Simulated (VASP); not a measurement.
OSZICAR of a VASP run on PrN (space group Fm-3m):

OSZICAR:
```
       N       E                     dE             d eps       ncg     rms          rms(c)
DAV:   1     0.861491656658E+02    0.86149E+02   -0.80134E+03  1344   0.128E+03
DAV:   2    -0.135899063241E+02   -0.99739E+02   -0.92811E+02  1632   0.266E+02
DAV:   3    -0.186970412981E+02   -0.51071E+01   -0.50315E+01  2004   0.597E+01
DAV:   4    -0.188845133115E+02   -0.18747E+00   -0.18742E+00  1672   0.863E+00
DAV:   5    -0.188863921551E+02   -0.18788E-02   -0.18786E-02  1884   0.884E-01    0.101E+01
DAV:   6    -0.169438958258E+02    0.19425E+01   -0.12729E+01  1644   0.272E+01    0.657E+00
DAV:   7    -0.165965033223E+02    0.34739E+00   -0.14669E+00  1604   0.918E+00    0.273E+00
DAV:   8    -0.165571327225E+02    0.39371E-01   -0.10545E-01  1720   0.318E+00    0.636E-01
DAV:   9    -0.165566079688E+02    0.52475E-03   -0.62701E-03  1892   0.651E-01    0.271E-01
DAV:  10    -0.165567939619E+02   -0.18599E-03   -0.48689E-04  1648   0.250E-01    0.237E-02
DAV:  11    -0.165567891552E+02    0.48067E-05   -0.46444E-05  1940   0.498E-02    0.846E-03
DAV:  12    -0.165567873636E+02    0.17916E-05   -0.47334E-06  1724   0.175E-02    0.223E-03
DAV:  13    -0.165567871961E+02    0.16754E-06   -0.39745E-07   844   0.604E-03
   1 F= -.16556787E+02 E0= -.16556785E+02  d E =-.165568E+02
```

Which electronic solver shows in the log?

It is blocked Davidson (ALGO = Normal, or the opening steps of other solvers). The INCAR had ALGO = Normal.

Can the final energy be trusted as converged?

The calculation finished and met its thresholds. It stopped with EDIFF = 1E-6, NELM = 100, NSW = 60 and EDIFFG = -0.01 after 1 ionic step (PBEsol GGA, plane waves, VASP's PBE PAW potentials (set 64)). The 4f electrons are frozen in the core of the lanthanide potential, so 4f levels, which can set the real gap, and their magnetism are missing.

The structure comes from a computed database's PrN entry (Fm-3m); how it stands against other phases isn't given here. It was relaxed first. The start is the result of an earlier pass.
